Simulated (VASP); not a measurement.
# Beryllium: structure and properties in VASP, part 2 of 5

What structure and properties does r2SCAN + rVV10 give Beryllium, and how near are they to the measured ones? The start is a cell from a database of measured crystal structures.

VASP 6.6.1; r2SCAN with rVV10; plane waves and PAW (Be).

Still holding for the runs below: The k-mesh is coarse for a metal.

So far. Step 2 (Relaxing cell and atoms (r2SCAN + rVV10)): It ends with forces that vanish by symmetry and a pressure of 0.03 GPa. The volume lies -2.4 % from that of the database's start, which holds the thermal and zero-point expansion of its experiment. The relaxed cell has a = 2.262, c = 3.569 Å (conventional setting).

### Step 3. Second relaxation

A relaxation keeps the plane waves of the cell it began with, so it is repeated from the new cell, on a basis made for it.

Contents of INCAR:

```
SYSTEM = Be
PREC = Accurate
ENCUT = 400
EDIFF = 1E-06
NELM = 100
ISMEAR = 1
SIGMA = 0.2
LREAL = .FALSE.
ALGO = Normal
METAGGA = R2SCAN
LUSE_VDW = .TRUE.
IVDW_NL = 2
BPARAM = 11.95
CPARAM = 0.0093
LASPH = .TRUE.
NBANDS = 8
LORBIT = 11
LWAVE = .FALSE.
LCHARG = .FALSE.
KPAR = 2
IBRION = 2
NSW = 60
ISIF = 3
EDIFFG = -0.01
```

Contents of POSCAR:

```
Be
1.0
    2.2624682218      0.0000000000      0.0000000000
   -1.1312341109      1.9593549553      0.0000000000
    0.0000000000      0.0000000000      3.5688030367
Be
2
Direct
    0.3333333333      0.6666666667      0.2500000000
    0.6666666667      0.3333333333      0.7500000000
```

Contents of KPOINTS:

```
Automatic mesh
0
Gamma
11 11 6
0 0 0
```

The projector-augmented-wave data sets are Be (PBE family, release 64).

On the command line:

```
$ mpirun -np 2 vasp_std
```

The program printed:

```text
[banner, memory and clock lines left out]
running    2 mpi-ranks, on    1 nodes
 distrk:  each k-point on    1 cores,    2 groups
 distr:  one band on    1 cores,    1 groups

 POSCAR found type information on POSCAR Be
 POSCAR found :  1 types and       2 ions
 [... a notice as in an earlier step ...]

 [... a notice as in an earlier step ...]

 LDA part: xc-table for (None), standard interpolation
 POSCAR, INCAR and KPOINTS ok, starting setup
 FFT: planning ... GRIDC
 FFT: planning ... GRID_SOFT
 FFT: planning ... GRID
 WAVECAR not read
 entering main loop
       N       E                     dE             d eps       ncg     rms          rms(c)
Total rVV10 correction in eV:      0.0007826     4.2615524
Total rVV10 correction in eV:      0.0007826     4.2615524
DAV:   1    -0.636375870876E+01   -0.63638E+01   -0.15630E+03  1048   0.340E+02
DAV:   2    -0.893516986167E+01   -0.25714E+01   -0.24598E+01  1680   0.395E+01
DAV:   3    -0.894169552445E+01   -0.65257E-02   -0.64918E-02  1064   0.182E+00
DAV:   4    -0.894169941505E+01   -0.38906E-05   -0.38892E-05  1552   0.451E-02
DAV:   5    -0.894169941437E+01    0.67949E-09   -0.14595E-09  1072   0.162E-04    0.129E+00
Total rVV10 correction in eV:      0.0008015     4.2615524
Total rVV10 correction in eV:      0.0008015     4.2615524
DAV:   6    -0.866370152135E+01    0.27800E+00   -0.66666E-02  1152   0.188E+00    0.755E-01
Total rVV10 correction in eV:      0.0008357     4.2615524
Total rVV10 correction in eV:      0.0008357     4.2615524
DAV:   7    -0.866046052103E+01    0.32410E-02   -0.15599E-03  1352   0.296E-01    0.106E-01
Total rVV10 correction in eV:      0.0008464     4.2615524
Total rVV10 correction in eV:      0.0008464     4.2615524
DAV:   8    -0.866044266254E+01    0.17858E-04   -0.38451E-05  1240   0.474E-02    0.136E-02
Total rVV10 correction in eV:      0.0008425     4.2615524
Total rVV10 correction in eV:      0.0008425     4.2615524
DAV:   9    -0.866044378829E+01   -0.11258E-05   -0.13092E-06  1192   0.145E-02    0.183E-03
Total rVV10 correction in eV:      0.0008421     4.2615524
Total rVV10 correction in eV:      0.0008421     4.2615524
DAV:  10    -0.866044430587E+01   -0.51758E-06   -0.15816E-08   528   0.159E-03
Total rVV10 correction in eV:      0.0008421     4.2615524
Total rVV10 correction in eV:      0.0008421     4.2615524
Total rVV10 correction in eV:      0.0008421     4.2615524
Total rVV10 correction in eV:      0.0008421     4.2615524
   1 F= -.86604443E+01 E0= -.86599286E+01  d E =-.866044E+01
 curvature:   0.00 expect dE= 0.000E+00 dE for cont linesearch  0.000E+00
 trial: gam= 0.00000 g(F)=  0.574E-50 g(S)=  0.107E-05 ort = 0.000E+00 (trialstep = 0.100E+01)
 search vector abs. value=  0.107E-05
 reached required accuracy - stopping structural energy minimisation
```

Run time: 14 s. Hardware: 2 MPI ranks of AMD EPYC 7R43, shared host; peak memory 0.24 GiB; 26 s of CPU time.

OUTCAR, selected parts (step 3):

```text
  LATTYP: Found a hexagonal cell.
 ALAT       =     2.2624682218
 C/A-ratio  =     1.5773936634

 Found     64 irreducible k-points:

   ENCUT  =  400.0 eV  29.40 Ry    5.42 a.u.   3.69  3.69  5.82*2*pi/ulx,y,z

   NELECT =       4.0000    total number of electrons

 E-fermi :   7.4818

 k-point     1 :       0.0000    0.0000    0.0000
  band No.  band energies     occupation
      1      -5.1131      2.00000
      2       2.3567      2.00000
      3       8.1509     -0.00002
      4      24.4946      0.00000
      5      24.4946      0.00000
      6      27.5148      0.00000
      7      27.5148      0.00000
    ...

 k-point     2 :       0.0909   -0.0000    0.0000
  band No.  band energies     occupation
      1      -4.8559      2.00000
      2       2.6884      2.00000
      3       8.2370     -0.00000
      4      22.4440      0.00000
      5      23.1059      0.00000
      6      27.5014      0.00000
      7      28.1560      0.00000
    ...

  Total        0.0026999      0.0026999      0.0054407      0.0000000     -0.0000000      0.0000000
  in kB        0.2734273      0.2734273      0.5509912      0.0000000     -0.0000000      0.0000000
  external PRESSURE =       0.3659486 kB  Pullay stress =       0.0000000 kB

  energy-cutoff  :      400.00
  volume of cell :       15.82
      direct lattice vectors                 reciprocal lattice vectors
     2.262468222  0.000000000  0.000000000     0.441995158  0.255186024  0.000000000
    -1.131234111  1.959354955  0.000000000     0.000000000  0.510372047  0.000000000
     0.000000000  0.000000000  3.568803037     0.000000000  0.000000000  0.280205993

 POSITION                                       TOTAL-FORCE (eV/Angst)
 -----------------------------------------------------------------------------------
     -0.00000      1.30624      0.89220        -0.000000     -0.000000      0.000000
      1.13123      0.65312      2.67660         0.000000      0.000000      0.000000
 -----------------------------------------------------------------------------------
    total drift:                                0.000000     -0.000000      0.000000

  FREE ENERGIE OF THE ION-ELECTRON SYSTEM (eV)
  ---------------------------------------------------
  free  energy   TOTEN  =        -8.6604443059 eV

  energy  without entropy=       -8.6588970446  energy(sigma->0) =       -8.65992855

 total charge
# of ion       s       p       d       tot
------------------------------------------
    1        0.406   0.764   0.000   1.170
    2        0.406   0.764   0.000   1.170
--------------------------------------------------
tot          0.813   1.528   0.000   2.341

[... 5 parts as in an earlier step ...]

[... 7 further parts left out ...]
```

Little changed from the start: no atom moved by 0.005 Å and no cell edge by 0.1 %.

Numbers from this step:

* free energy (TOTEN): -8.660 eV
* pressure: 0.03659 GPa
* SCF cycles over all ionic steps: 10

It ends with forces that vanish by symmetry and a pressure of 0.04 GPa. The volume moved by under 0.01 %: the run met its threshold at the first step.

### Step 4. Single point with fields (r2SCAN + rVV10)

The relaxed cell gets a fresh self-consistent run, on a basis set for its own volume, to fix the density and to check the remaining stress.

Changes to INCAR since step 3:

```diff
@@ -18,7 +18,5 @@
 LWAVE = .FALSE.
-LCHARG = .FALSE.
-KPAR = 2
-IBRION = 2
-NSW = 60
-ISIF = 3
-EDIFFG = -0.01
+LCHARG = .TRUE.
+ISIF = 2
+LELF = .TRUE.
+LVHAR = .TRUE.
```

POSCAR is that of step 3.

KPOINTS is that of step 3.

On the command line:

```
$ mpirun -np 2 vasp_std
```

The program printed:

```text
[banner, memory and clock lines left out]
running    2 mpi-ranks, on    1 nodes
 distrk:  each k-point on    2 cores,    1 groups
 distr:  one band on    1 cores,    2 groups

 POSCAR found type information on POSCAR Be
 POSCAR found :  1 types and       2 ions
 [... a notice as in an earlier step ...]

 [... a notice as in an earlier step ...]

 LDA part: xc-table for (None), standard interpolation
 POSCAR, INCAR and KPOINTS ok, starting setup
 FFT: planning ... GRIDC
 FFT: planning ... GRID_SOFT
 FFT: planning ... GRID
 WAVECAR not read
 entering main loop
       N       E                     dE             d eps       ncg     rms          rms(c)
Total rVV10 correction in eV:      0.0007826     4.2615524
[... 4 cycles as in an earlier step ...]
DAV:   5    -0.894169941435E+01    0.69575E-09   -0.14596E-09  1072   0.162E-04    0.129E+00
Total rVV10 correction in eV:      0.0008015     4.2615524
[... 1 cycle as in an earlier step ...]
Total rVV10 correction in eV:      0.0008357     4.2615524
[... 1 cycle as in an earlier step ...]
Total rVV10 correction in eV:      0.0008464     4.2615524
[... 1 cycle as in an earlier step ...]
Total rVV10 correction in eV:      0.0008425     4.2615524
[... 1 cycle as in an earlier step ...]
Total rVV10 correction in eV:      0.0008421     4.2615524
[... 1 cycle as in an earlier step ...]
Total rVV10 correction in eV:      0.0008421     4.2615524
Total rVV10 correction in eV:      0.0008421     4.2615524
   1 F= -.86604443E+01 E0= -.86599286E+01  d E =-.154726E-02
```

Wall time 12 s (2 MPI ranks); peak memory 0.21 GiB; 22 s of CPU time.

OUTCAR, selected parts (step 4):

```text
 Found     64 irreducible k-points:

   NELECT =       4.0000    total number of electrons

 E-fermi :   7.4818

  Total        0.0026999      0.0026999      0.0054407      0.0000000      0.0000000     -0.0000000
  in kB        0.2734272      0.2734272      0.5509912      0.0000000      0.0000000     -0.0000000
  external PRESSURE =       0.3659486 kB  Pullay stress =       0.0000000 kB

 POSITION                                       TOTAL-FORCE (eV/Angst)
 -----------------------------------------------------------------------------------
     -0.00000      1.30624      0.89220         0.000000      0.000000      0.000000
      1.13123      0.65312      2.67660        -0.000000     -0.000000      0.000000
 -----------------------------------------------------------------------------------
    total drift:                                0.000000     -0.000000      0.000000

[... 19 parts as in an earlier step ...]
```

Numbers from this step:

```yaml
scf_cycles: 10
```

Valence electrons inside each PAW sphere by angular momentum. Sphere charges, by row:

| atom | s (e) | p (e) | d (e) | tot (e) |
| --- | --- | --- | --- | --- |
| Be1 | 0.406 | 0.764 | 0 | 1.17 |
| Be2 | 0.406 | 0.764 | 0 | 1.17 |

ELF in the ac plane at fractional y = 0.333, with atoms of Be within 0.2 Å of it. It is the smooth field of the valence electrons, not physical close to the nuclei.

Values, 18 rows by 12 columns:
```
0.59 0.61 0.61 0.61 0.59 0.56 0.51 0.46 0.44 0.46 0.51 0.56
0.55 0.60 0.61 0.60 0.55 0.44 0.31 0.20 0.17 0.20 0.31 0.44
0.49 0.59 0.61 0.59 0.49 0.31 0.13 0.04 0.02 0.04 0.13 0.31
0.45 0.58 0.61 0.58 0.45 0.23 0.06 0.01 0.00 0.01 0.06 0.23
0.45 0.58 0.61 0.58 0.45 0.23 0.06 0.01 0.00 0.01 0.06 0.23
0.49 0.59 0.61 0.59 0.49 0.31 0.13 0.04 0.02 0.04 0.13 0.31
0.55 0.60 0.61 0.60 0.55 0.44 0.31 0.20 0.17 0.20 0.31 0.44
0.59 0.61 0.61 0.61 0.59 0.56 0.51 0.46 0.44 0.46 0.51 0.56
0.61 0.59 0.58 0.59 0.61 0.62 0.63 0.63 0.63 0.63 0.63 0.62
0.59 0.55 0.53 0.55 0.59 0.64 0.68 0.70 0.71 0.70 0.68 0.64
0.55 0.46 0.43 0.46 0.55 0.63 0.70 0.73 0.74 0.73 0.70 0.63
0.49 0.37 0.33 0.37 0.49 0.61 0.70 0.74 0.76 0.74 0.70 0.61
0.45 0.31 0.26 0.31 0.45 0.60 0.70 0.75 0.76 0.75 0.70 0.60
0.45 0.31 0.26 0.31 0.45 0.60 0.70 0.75 0.76 0.75 0.70 0.60
0.49 0.37 0.33 0.37 0.49 0.61 0.70 0.74 0.76 0.74 0.70 0.61
0.55 0.46 0.43 0.46 0.55 0.63 0.70 0.73 0.74 0.73 0.70 0.63
0.59 0.55 0.53 0.55 0.59 0.64 0.68 0.70 0.71 0.70 0.68 0.64
0.61 0.59 0.58 0.59 0.61 0.62 0.63 0.63 0.63 0.63 0.63 0.62
```
Columns run along a (2.3 Å), rows up along c (3.6 Å). Atoms in or near the plane, at fractional coordinates: Be at (0.67, 0.75).

Electrostatic potential energy in the ac plane at fractional y = 0.333, with atoms of Be within 0.2 Å of it. With pseudopotentials it is smooth inside the atoms' cores, unlike the true potential.

Values in eV, 18 rows by 12 columns:
```
 -3  -1  -1  -1  -3  -5  -7 -10 -12 -10  -7  -5
 -5  -2  -1  -2  -5  -9 -17 -28 -32 -28 -17  -8
 -7  -4  -2  -4  -7 -16 -34 -40 -39 -40 -34 -16
 -8  -5  -2  -5  -8 -23 -40 -33 -24 -33 -40 -23
 -8  -5  -2  -5  -8 -23 -40 -33 -24 -33 -40 -23
 -7  -4  -2  -4  -7 -16 -34 -40 -39 -40 -34 -16
 -5  -2  -1  -2  -5  -9 -17 -28 -32 -28 -17  -8
 -3  -1  -1  -1  -3  -5  -7 -10 -12 -10  -7  -5
 -2  -2  -2  -2  -2  -3  -4  -5  -5  -5  -4  -3
 -3  -3  -4  -3  -3  -2  -2  -2  -2  -2  -2  -2
 -5  -6  -7  -6  -5  -3  -2  -1  -1  -1  -2  -3
 -7  -9 -10  -9  -7  -5  -2  -1  -1  -1  -2  -5
 -8 -12 -14 -12  -8  -6  -3  -1  -1  -1  -3  -6
 -8 -12 -14 -12  -8  -6  -3  -1  -1  -1  -3  -6
 -7  -9 -10  -9  -7  -5  -2  -1  -1  -1  -2  -5
 -5  -6  -7  -6  -5  -3  -2  -1  -1  -1  -2  -3
 -3  -3  -4  -3  -3  -2  -2  -2  -2  -2  -2  -2
 -2  -2  -2  -2  -2  -3  -4  -5  -5  -5  -4  -3
```
Columns run along a (2.3 Å; values clipped at the 3rd and 97th percentile), rows up along c (3.6 Å). Atoms in or near the plane, at fractional coordinates: Be at (0.67, 0.75).

Valence density in the ac plane at fractional y = 0.333, with atoms of Be within 0.2 Å of it. It is the smooth field of the valence electrons, not physical close to the nuclei.

Values in e/Å³, 18 rows by 12 columns:
```
0.26 0.26 0.25 0.26 0.26 0.27 0.27 0.27 0.27 0.27 0.27 0.27
0.26 0.26 0.26 0.26 0.26 0.26 0.25 0.24 0.23 0.24 0.25 0.26
0.26 0.26 0.26 0.26 0.26 0.25 0.21 0.16 0.14 0.16 0.21 0.25
0.26 0.26 0.26 0.26 0.26 0.24 0.17 0.10 0.06 0.10 0.18 0.24
0.26 0.26 0.26 0.26 0.26 0.24 0.17 0.10 0.06 0.10 0.18 0.24
0.26 0.26 0.26 0.26 0.26 0.25 0.21 0.16 0.14 0.16 0.21 0.25
0.26 0.26 0.26 0.26 0.26 0.26 0.25 0.24 0.23 0.24 0.25 0.26
0.26 0.26 0.25 0.26 0.26 0.27 0.27 0.27 0.27 0.27 0.27 0.27
0.26 0.25 0.25 0.25 0.26 0.27 0.28 0.28 0.28 0.28 0.28 0.27
0.26 0.25 0.25 0.25 0.26 0.27 0.28 0.28 0.29 0.28 0.28 0.27
0.26 0.25 0.25 0.25 0.26 0.27 0.28 0.29 0.29 0.29 0.28 0.27
0.26 0.25 0.24 0.25 0.26 0.28 0.28 0.29 0.29 0.29 0.28 0.28
0.26 0.24 0.24 0.24 0.26 0.28 0.29 0.29 0.29 0.29 0.29 0.28
0.26 0.24 0.24 0.24 0.26 0.28 0.29 0.29 0.29 0.29 0.29 0.28
0.26 0.25 0.24 0.25 0.26 0.28 0.28 0.29 0.29 0.29 0.28 0.28
0.26 0.25 0.25 0.25 0.26 0.27 0.28 0.29 0.29 0.29 0.28 0.27
0.26 0.25 0.25 0.25 0.26 0.27 0.28 0.28 0.29 0.28 0.28 0.27
0.26 0.25 0.25 0.25 0.26 0.27 0.28 0.28 0.28 0.28 0.28 0.27
```
Columns run along a (2.3 Å), rows up along c (3.6 Å). Atoms in or near the plane, at fractional coordinates: Be at (0.67, 0.75).

In this run the pressure is 0.04 GPa, small enough to go on.

[end of part 2 of 5]

[Lines on the potential files, build, host, timing and source positions are cut from VASP's logs without a mark.]

[Logs are printed without paths, hosts, clocks, repeated set-up lines and the standing remarks that a program may print on its own settings, such as how far it seeks lower states.]

[Hosts, paths, dates, database ids (printed as entryN), source tags and the programs' standing remarks are cut or masked in the printed files.]

[A measured line is paired with the nearest computed mode of its activity, which favours agreement.]

[In band tables of VASP the shares of atoms and orbitals are scaled to a sum of 1 inside the atoms' spheres.]
